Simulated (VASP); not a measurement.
# TaRh3 in VASP: a series of runs, part 2 of 2

VASP 6.6.1.

## Step 3: Single point, PBE

INCAR

```
PREC = Accurate
ENCUT = 520
EDIFF = 1E-7
ISMEAR = 0
SIGMA = 0.1
LREAL = False
LASPH = True
NELM = 100
ALGO = Fast
ISIF = 2
LWAVE = False
LCHARG = True
GGA = PE
LELF = True
LVHAR = True
ISYM = 0
NBANDS = 36
```

KPOINTS

```
regular mesh
0
Gamma
  3 4 2
```

POSCAR

```
TaRh3
1.0
    5.5385110000      0.0000000000      0.0000000000
   -0.0429920000      3.9788080000      0.0000000000
    0.0000000000      0.0000000000     12.2946090000
Rh Ta
3 1
Direct
    0.8709103926      0.4953430776      0.0766207368
    0.0747564815      0.0070616627      0.1667487758
    0.3659795961      0.4681572974      0.0775007160
    0.6046878525      0.0579485112      0.1593064895
```

Potentials or basis: VASP PAW PBE potentials, release 64 (Rh_pv, Ta_pv).

Run with:

```
> cat potpaw_PBE.64/Rh_pv/POTCAR potpaw_PBE.64/Ta_pv/POTCAR > POTCAR
> mpirun -np 1 vasp_std > vasp.out
```

OUTCAR:

```text
PREC = Accurate
   ENCUT = 520
   EDIFF = 1E-7
   ISMEAR = 0
   LREAL = False
   LASPH = True
   NELM = 100
   ISIF = 2
   GGA = PE
   ISYM = 0

 ion  position               nearest neighbor table
   1  0.871  0.495  0.077-   4 2.49   2 2.51   2 2.57   3 2.75   3 2.80   4 2.88
   2  0.075  0.007  0.167-   1 2.51   1 2.57   4 2.62   3 2.67   3 2.91   4 2.94
   3  0.366  0.468  0.078-   4 2.34   2 2.67   1 2.75   1 2.80   4 2.86   2 2.91
   4  0.605  0.058  0.159-   3 2.34   1 2.49   2 2.62   3 2.86   1 2.88   2 2.94

IMPORTANT INFORMATION: All symmetrisations will be switched off!
NOSYMM: (Re-)initialisation of all symmetry stuff for point group C_1.

----------------------------------------------------------------------------------------

                                     Primitive cell

  volume of cell :     270.9323

  direct lattice vectors                    reciprocal lattice vectors
     5.538511000  0.000000000  0.000000000     0.180553943  0.001950930  0.000000000
    -0.042992000  3.978808000  0.000000000     0.000000000  0.251331555  0.000000000
[... 128 lines left out ...]

 E-fermi :  -1.2516     XC(G=0):  -4.5555

 val. band max:       -1.3046290209   @ k =  -0.3333   0.2500   0.5000
 cond. band min:      -1.2514813173   @ k =   0.0000   0.0000   0.0000
 fundamental gap:      0.0531477035
 Fermi energy:        -1.2516328182

 k-point     1 :       0.0000    0.0000    0.0000
  band No.  band energies     occupation
      1     -47.5304      2.00000
      2     -47.4365      2.00000
      3     -47.3026      2.00000
      4     -47.1898      2.00000
      5     -47.0385      2.00000
      6     -47.0212      2.00000
[... 535 lines left out ...]
     35       1.8431      0.00000
     36       2.2377      0.00000

------------------------ aborting loop because EDIFF is reached ----------------------------------------

  FORCE on cell =-STRESS in cart. coord.  units (eV):
  Direction    XX          YY          ZZ          XY          YZ          ZX
  --------------------------------------------------------------------------------------
  -------------------------------------------------------------------------------------
  Total       -5.2660444     -7.5041296     -0.5440618     -0.9743426     -2.0197630      1.4191220
  in kB      -31.1411305    -44.3762072     -3.2173484     -5.7618449    -11.9440130      8.3920795
  external PRESSURE =     -26.2448953 kB  Pullay stress =       0.0000000 kB

 VOLUME and BASIS-vectors are now :
 -----------------------------------------------------------------------------
  energy-cutoff  :      520.00
  volume of cell :      270.93
      direct lattice vectors                 reciprocal lattice vectors
     5.538511000  0.000000000  0.000000000     0.180553943  0.001950930  0.000000000
    -0.042992000  3.978808000  0.000000000     0.000000000  0.251331555  0.000000000
     0.000000000  0.000000000 12.294609000     0.000000000  0.000000000  0.081336462

 POSITION                                       TOTAL-FORCE (eV/Angst)
 -----------------------------------------------------------------------------------
      4.80225      1.97087      0.94202        -0.897666      0.573509      0.176418
      0.41374      0.02810      2.05011         0.942549     -0.839996     -0.087709
      2.00686      1.86271      0.95284        -0.417942      1.351128      0.322705
      3.34658      0.23057      1.95861         0.373058     -1.084641     -0.411414
 -----------------------------------------------------------------------------------
    total drift:                                0.000082     -0.000289      0.000840

  FREE ENERGIE OF THE ION-ELECTRON SYSTEM (eV)
  ---------------------------------------------------
  free  energy   TOTEN  =       -28.9217246555 eV

  energy  without entropy=      -28.8937628926  energy(sigma->0) =      -28.90774377
```

Wall time 3.6 min (1 thread of Intel Xeon 6975P-C (Granite Rapids), shared host); peak memory 0.38 GiB.

What came out:

- Free energy: -28.9217 eV
- Largest force: 1.451 eV/Å
- Band gap on the k mesh: none (metal or under the smearing width)

Forces in eV/Å, atoms in the order of the input:
```
Rh  -0.898  0.574  0.176
Rh   0.943 -0.840 -0.088
Rh  -0.418  1.351  0.323
Ta   0.373 -1.085 -0.411
```

Caveat: the k mesh is coarse (spacing up to 0.39 Å⁻¹), so the values aren't converged. The run has no spin-orbit coupling, so splittings on Ta are missing.
